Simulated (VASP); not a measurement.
Input:

```yaml
crystal:
  lattice:
    - [2.27500, -3.94042, 0.00000]
    - [2.27500, 3.94042, 0.00000]
    - [0.00000, 0.00000, 7.39000]
  atoms:
    - { symbol: Mg, position: [0.66667, 0.33333, 0.50000] }
    - { symbol: Mg, position: [0.33333, 0.66667, 0.00000] }
    - { symbol: Te, position: [0.66667, 0.33333, 0.87600] }
    - { symbol: Te, position: [0.33333, 0.66667, 0.37600] }
```

Calculation: G0W0 on PBE orbitals, VASP's PBE PAW potentials (set 64) (plane waves; VASP). Numerical set-up: PREC = Normal, 500 eV cut-off, 4×4×2 Γ-centred mesh, Gaussian smearing of 0.010 eV, potentials Mg_sv_GW Te_GW.

The mesh is coarse and the basis finite, so the quasiparticle values are not converged.

### Question
The job: MgTe (wurtzite), 4 atoms, G0W0@PBE, GW step (320 bands, 64 frequency points, 200 eV cut-off for the response function), 500 eV, 4×4×2 Γ-centred mesh. Roughly how much core time does it take on a busy server core?

### Answer
About 30 core-minutes (one run on a shared machine, a rough figure). It had 8 irreducible k-points, 320 bands, up to 3398 plane waves and 0 electronic steps.

The compound is MgTe in the wurtzite structure. The cell was not relaxed at this level. The k-mesh is coarse (spacing up to 0.43 per Å, 2π included), so the numbers may not be converged in it.
